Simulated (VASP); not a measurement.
Method: optB88-vdW, VASP's PBE PAW potentials (set 64) (plane waves; VASP).

The input files of a VASP run:

POSCAR:
```
IrO2
1.0
  4.4861766342   0.0000000000   0.0000000000
  0.0000000000   4.4861766342   0.0000000000
  0.0000000000   0.0000000000   3.1623835561
Ir O
2 4
Direct
  0.0000000000   0.0000000000   0.0000000000
  0.5000000000   0.5000000000   0.5000000000
  0.3086788686   0.3086788686   0.0000000000
  0.8086788686   0.1913211314   0.5000000000
  0.1913211314   0.8086788686   0.5000000000
  0.6913211314   0.6913211314   0.0000000000
```

### KPOINTS
```
Automatic mesh
0
gamma
6 6 9
0 0 0
```

**INCAR**
```
IBRION = 2
LUSE_VDW = .TRUE.
LCHARG = .FALSE.
EDIFFG = -0.02   ! ionic stop
EDIFF = 1E-6   ! SCF stop (eV)
LASPH = .TRUE.   ! aspherical one-centre terms
NSW = 60
NELM = 100
LMAXMIX = 6   ! l cut-off of mixed one-centre charges
ALGO = Normal
GGA = BO
PREC = Accurate
PARAM2 = 0.22
SYSTEM = IrO2
ISMEAR = 1   ! Methfessel-Paxton
PARAM1 = 0.1833333333
AGGAC = 0.0
LWAVE = .FALSE.
LREAL = .FALSE.   ! projection in real space or not
ISIF = 3
SIGMA = 0.1   ! width (eV)
ENCUT = 520
```

POTCAR, in this order: Ir O (PBE.64 set). Program: vasp_std.

The run wrote:

### OUTCAR
```
 ion  position               nearest neighbor table
   1  0.000  0.000  0.000-   3 1.96   6 1.96   5 1.99   4 1.99   4 1.99   5 1.99
   2  0.500  0.500  0.500-   4 1.96   5 1.96   3 1.99   6 1.99   3 1.99   6 1.99
   3  0.309  0.309  0.000-   1 1.96   2 1.99   2 1.99
   4  0.809  0.191  0.500-   2 1.96   1 1.99   1 1.99
   5  0.191  0.809  0.500-   2 1.96   1 1.99   1 1.99
   6  0.691  0.691  0.000-   1 1.96   2 1.99   2 1.99
  LATTYP: Found a simple tetragonal cell.
 ALAT       =     4.4861766342
 C/A-ratio  =     0.7049173080
 Subroutine PRICEL returns:
 Original cell was already a primitive cell.
 Subroutine GETGRP returns: Found 16 space group operations
The static configuration has the point symmetry D_2h.
 The point group associated with its full space group is D_4h.
The dynamic configuration has the point symmetry D_2h.
 Subroutine INISYM returns: Found 16 space group operations
 Subroutine IBZKPT returns following result:
 Found     50 irreducible k-points:

 Following reciprocal coordinates:
            Coordinates               Weight
  0.000000  0.000000  0.000000      1.000000
  0.166667  0.000000  0.000000      4.000000
  0.333333  0.000000  0.000000      4.000000
  0.500000  0.000000  0.000000      2.000000
  0.166667  0.166667  0.000000      4.000000
  0.333333  0.166667  0.000000      8.000000
  0.500000  0.166667  0.000000      4.000000
  0.333333  0.333333  0.000000      4.000000
  0.500000  0.333333  0.000000      4.000000
  0.500000  0.500000  0.000000      1.000000
  0.000000  0.000000  0.111111      2.000000
  0.166667  0.000000  0.111111      8.000000
  0.333333  0.000000  0.111111      8.000000
  0.500000  0.000000  0.111111      4.000000
  0.166667  0.166667  0.111111      8.000000
  0.333333  0.166667  0.111111     16.000000
  0.500000  0.166667  0.111111      8.000000
  0.333333  0.333333  0.111111      8.000000
  0.500000  0.333333  0.111111      8.000000
  0.500000  0.500000  0.111111      2.000000
  0.000000  0.000000  0.222222      2.000000
  0.166667  0.000000  0.222222      8.000000
  0.333333  0.000000  0.222222      8.000000
  0.500000  0.000000  0.222222      4.000000
  0.166667  0.166667  0.222222      8.000000
  0.333333  0.166667  0.222222     16.000000
  0.500000  0.166667  0.222222      8.000000
  0.333333  0.333333  0.222222      8.000000
  0.500000  0.333333  0.222222      8.000000
  0.500000  0.500000  0.222222      2.000000
  0.000000  0.000000  0.333333      2.000000
  0.166667  0.000000  0.333333      8.000000
  0.333333  0.000000  0.333333      8.000000
  0.500000  0.000000  0.333333      4.000000
  0.166667  0.166667  0.333333      8.000000
  0.333333  0.166667  0.333333     16.000000
  0.500000  0.166667  0.333333      8.000000
  0.333333  0.333333  0.333333      8.000000
  0.500000  0.333333  0.333333      8.000000
  0.500000  0.500000  0.333333      2.000000
   k-points           NKPTS =     50   k-points in BZ     NKDIM =     50   number of bands    NBANDS=     25
   number of dos      NEDOS =    301   number of ions     NIONS =      6
   total plane-waves  NPLWV =  31104
   dimension x,y,z NGX =    36 NGY =   36 NGZ =   24
   dimension x,y,z NGXF=    72 NGYF=   72 NGZF=   48
   ions per type =               2   4
   PREC   = accura    normal or accurate (medium, high low for compatibility)
   ISTART =      0    job   : 0-new  1-cont  2-samecut
   ICHARG =      2    charge: 1-file 2-atom 10-const
   ISPIN  =      1    spin polarized calculation?
   LNONCOLLINEAR =      F non collinear calculations
   LSORBIT =      F    spin-orbit coupling
   INIWAV =      1    electr: 0-lowe 1-rand  2-diag
...
```

**OSZICAR**
```
       N       E                     dE             d eps       ncg     rms          rms(c)
DAV:   1     0.489427335868E+03    0.48943E+03   -0.21833E+04  2500   0.168E+03
DAV:   2     0.206520985462E+02   -0.46878E+03   -0.45892E+03  2583   0.479E+02
DAV:   3    -0.372001370489E+02   -0.57852E+02   -0.56678E+02  3621   0.163E+02
DAV:   4    -0.393686391469E+02   -0.21685E+01   -0.21344E+01  3095   0.311E+01
DAV:   5    -0.394297099258E+02   -0.61071E-01   -0.60940E-01  3332   0.538E+00    0.505E+01
DAV:   6    -0.316754584289E+02    0.77543E+01   -0.56589E+01  3741   0.659E+01    0.234E+01
DAV:   7    -0.309362528435E+02    0.73921E+00   -0.66019E+00  3788   0.309E+01    0.153E+01
DAV:   8    -0.308274165729E+02    0.10884E+00   -0.58479E-01  3969   0.855E+00    0.873E-01
DAV:   9    -0.308243389883E+02    0.30776E-02   -0.31225E-02  3053   0.129E+00    0.419E-01
DAV:  10    -0.308230090605E+02    0.13299E-02   -0.57271E-03  3438   0.924E-01    0.125E-01
DAV:  11    -0.308229655376E+02    0.43523E-04   -0.87778E-04  3178   0.233E-01    0.408E-02
DAV:  12    -0.308229596481E+02    0.58894E-05   -0.58701E-05  3568   0.928E-02    0.141E-02
DAV:  13    -0.308229599274E+02   -0.27923E-06   -0.11901E-05  2921   0.255E-02    0.363E-03
DAV:  14    -0.308229597480E+02    0.17932E-06   -0.34980E-07  1778   0.799E-03
   1 F= -.30822960E+02 E0= -.30823281E+02  d E =-.308230E+02
       N       E                     dE             d eps       ncg     rms          rms(c)
DAV:   1    -0.324192490768E+02   -0.15963E+01   -0.61881E+01  2589   0.766E+01    0.121E+01
DAV:   2    -0.308934034393E+02    0.15258E+01   -0.36425E+00  2500   0.142E+01    0.739E+00
DAV:   3    -0.306589351065E+02    0.23447E+00   -0.90577E-01  3498   0.885E+00    0.410E+00
DAV:   4    -0.306537714669E+02    0.51636E-02   -0.17576E-02  3148   0.106E+00    0.136E+00
DAV:   5    -0.306513409874E+02    0.24305E-02   -0.77494E-03  3750   0.807E-01    0.594E-02
DAV:   6    -0.306513845838E+02   -0.43596E-04   -0.35329E-04  3526   0.133E-01    0.351E-02
DAV:   7    -0.306513927142E+02   -0.81303E-05   -0.18792E-05  3504   0.492E-02    0.120E-02
DAV:   8    -0.306513931917E+02   -0.47750E-06   -0.30159E-06  2166   0.147E-02
   2 F= -.30651393E+02 E0= -.30651860E+02  d E =0.171567E+00
       N       E                     dE             d eps       ncg     rms          rms(c)
DAV:   1    -0.316775935738E+02   -0.10262E+01   -0.27795E+01  2501   0.522E+01    0.900E+00
DAV:   2    -0.309944123361E+02    0.68318E+00   -0.16849E+00  2508   0.967E+00    0.458E+00
DAV:   3    -0.308875184636E+02    0.10689E+00   -0.49644E-01  3366   0.685E+00    0.183E+00
DAV:   4    -0.308860881510E+02    0.14303E-02   -0.99985E-03  3153   0.904E-01    0.815E-01
DAV:   5    -0.308856045560E+02    0.48360E-03   -0.13098E-03  3686   0.328E-01    0.638E-02
DAV:   6    -0.308856254506E+02   -0.20895E-04   -0.13849E-04  3594   0.939E-02    0.184E-02
DAV:   7    -0.308856346312E+02   -0.91806E-05   -0.77149E-06  3034   0.328E-02    0.145E-02
DAV:   8    -0.308856349514E+02   -0.32019E-06   -0.12105E-06  1484   0.882E-03
   3 F= -.30885635E+02 E0= -.30885994E+02  d E =-.626752E-01
       N       E                     dE             d eps       ncg     rms          rms(c)
DAV:   1    -0.308857611994E+02   -0.12657E-03   -0.33565E-03  2530   0.571E-01    0.995E-02
DAV:   2    -0.308856799410E+02    0.81258E-04   -0.19846E-04  2536   0.105E-01    0.558E-02
DAV:   3    -0.308856676094E+02    0.12332E-04   -0.59296E-05  3446   0.738E-02    0.233E-02
DAV:   4    -0.308856677087E+02   -0.99364E-07   -0.11528E-06  1675   0.101E-02
   4 F= -.30885668E+02 E0= -.30886026E+02  d E =-.627080E-01
       N       E                     dE             d eps       ncg     rms          rms(c)
DAV:   1    -0.308857213710E+02   -0.53762E-04   -0.26811E-03  2518   0.510E-01    0.889E-02
DAV:   2    -0.308856559002E+02    0.65471E-04   -0.15926E-04  2540   0.936E-02    0.498E-02
DAV:   3    -0.308856460749E+02    0.98253E-05   -0.47630E-05  3490   0.665E-02    0.208E-02
DAV:   4    -0.308856461936E+02   -0.11870E-06   -0.89604E-07  1593   0.897E-03
   5 F= -.30885646E+02 E0= -.30886003E+02  d E =-.626864E-01
       N       E                     dE             d eps       ncg     rms          rms(c)
DAV:   1    -0.308871722240E+02   -0.15261E-02   -0.33983E-01  2500   0.461E+00    0.405E-01
DAV:   2    -0.308864773690E+02    0.69485E-03   -0.11513E-02  3272   0.909E-01    0.233E-01
DAV:   3    -0.308859072901E+02    0.57008E-03   -0.13263E-03  3245   0.306E-01    0.916E-02
DAV:   4    -0.308858841027E+02    0.23187E-04   -0.14896E-04  3130   0.952E-02    0.363E-02
DAV:   5    -0.308858804425E+02    0.36602E-05   -0.13459E-05  3363   0.339E-02    0.459E-03
DAV:   6    -0.308858803079E+02    0.13462E-06   -0.13633E-06  1498   0.879E-03
   6 F= -.30885880E+02 E0= -.30886245E+02  d E =-.234114E-03
       N       E                     dE             d eps       ncg     rms          rms(c)
DAV:   1    -0.308864387493E+02   -0.55831E-03   -0.62854E-02  2500   0.198E+00    0.174E-01
DAV:   2    -0.308863065172E+02    0.13223E-03   -0.21319E-03  3272   0.391E-01    0.999E-02
DAV:   3    -0.308862015151E+02    0.10500E-03   -0.24219E-04  3242   0.133E-01    0.395E-02
DAV:   4    -0.308861976089E+02    0.39062E-05   -0.28460E-05  3134   0.406E-02    0.152E-02
DAV:   5    -0.308861971948E+02    0.41412E-06   -0.22217E-06  1905   0.135E-02
   7 F= -.30886197E+02 E0= -.30886559E+02  d E =-.551001E-03
```

**OUTCAR**
```
------------------------ aborting loop because EDIFF is reached ----------------------------------------
  FORCE on cell =-STRESS in cart. coord.  units (eV):
  Direction    XX          YY          ZZ          XY          YZ          ZX
  --------------------------------------------------------------------------------------
  Total        0.0660189      0.0660189      0.0662472     -0.0000000      0.0000000      0.0000000
  in kB        1.6106280      1.6106280      1.6161988     -0.0000000      0.0000000      0.0000000
  external PRESSURE =       1.6124849 kB  Pullay stress =       0.0000000 kB
  volume of cell :       65.67
      direct lattice vectors                 reciprocal lattice vectors
     4.529885261 -0.000000000  0.000000000     0.220756143 -0.000000000  0.000000000
     0.000000000  4.529885261  0.000000000     0.000000000  0.220756143  0.000000000
     0.000000000  0.000000000  3.200436371     0.000000000  0.000000000  0.312457391
  FREE ENERGIE OF THE ION-ELECTRON SYSTEM (eV)
  ---------------------------------------------------
  free  energy   TOTEN  =       -30.8861971948 eV

  energy  without entropy=      -30.8872817449  energy(sigma->0) =      -30.88655871

 reached required accuracy - stopping structural energy minimisation
```
(Selected blocks of OUTCAR.)

File CONTCAR:
```
IrO2
   1.00000000000000
     4.5298852611807927   -0.0000000000000000    0.0000000000000000
     0.0000000000000000    4.5298852611807927    0.0000000000000000
     0.0000000000000000    0.0000000000000000    3.2004363707530246
  Ir              O
     2     4
Direct
     0.0000000000000000    0.0000000000000000    0.0000000000000000
     0.5000000000000000    0.5000000000000000    0.5000000000000000
     0.3086836215818261    0.3086836215818261    0.0000000000000000
     0.8086836215818261    0.1913163784181739    0.5000000000000000
     0.1913163784181739    0.8086836215818261    0.5000000000000000
     0.6913163784181739    0.6913163784181739    0.0000000000000000
```

OUTCAR:
```
 val. band max:        5.5761905411   @ k =   0.5000   0.3333   0.1111

 cond. band min:       5.5860442255   @ k =   0.3333   0.1667   0.4444


 Fermi energy:         5.5782444601

 k-point     1 :       0.0000    0.0000    0.0000
  band No.  band energies     occupation
      1     -15.2347      2.00000
      2     -14.0648      2.00000
      3     -13.0655      2.00000
      4     -13.0655      2.00000
      5      -3.8609      2.00000
      6      -3.6203      2.00000
      7      -2.0697      2.00000
      8      -2.0697      2.00000
      9      -1.9700      2.00000
     10       0.6174      2.00000
     11       0.9189      2.00000
     12       0.9189      2.00000
     13       2.1709      2.00000
     14       2.8372      2.00000
     15       2.8372      2.00000
     16       3.1190      2.00000
     17       3.2578      2.00000
     18       3.2578      2.00000
     19       3.3394      2.00000
     20       3.4090      2.00000
     21       3.5024      2.00000
     22       6.2935     -0.00000
     23       6.7694     -0.00000
     24       9.5975      0.00000
     25       9.5977      0.00000

 k-point     2 :       0.1667    0.0000    0.0000
  band No.  band energies     occupation
      1     -15.1311      2.00000
      2     -14.0551      2.00000
      3     -13.1960      2.00000
      4     -13.1247      2.00000
      5      -3.5936      2.00000
      6      -3.4169      2.00000
      7      -2.0473      2.00000
      8      -2.0348      2.00000
      9      -1.7873      2.00000
     10       0.4875      2.00000
     11       0.5232      2.00000
     12       0.5750      2.00000
     13       1.7024      2.00000
     14       2.0594      2.00000
     15       2.5232      2.00000
     16       3.2895      2.00000
     17       3.4114      2.00000
     18       3.4971      2.00000
     19       3.7023      2.00000
     20       3.8138      2.00000
     21       3.8374      2.00000
     22       6.5412     -0.00000
     23       6.7814     -0.00000
...
```

Energy and stress use the plane-wave basis of the starting cell. Unless said otherwise, spin-orbit coupling is left out, though it shifts the bands of the heavy elements here.

The compound is IrO2 in the rutile structure. This run relaxes it. Symmetry was kept, so distortions that lower it aren't found. The start is the result of an earlier pass.
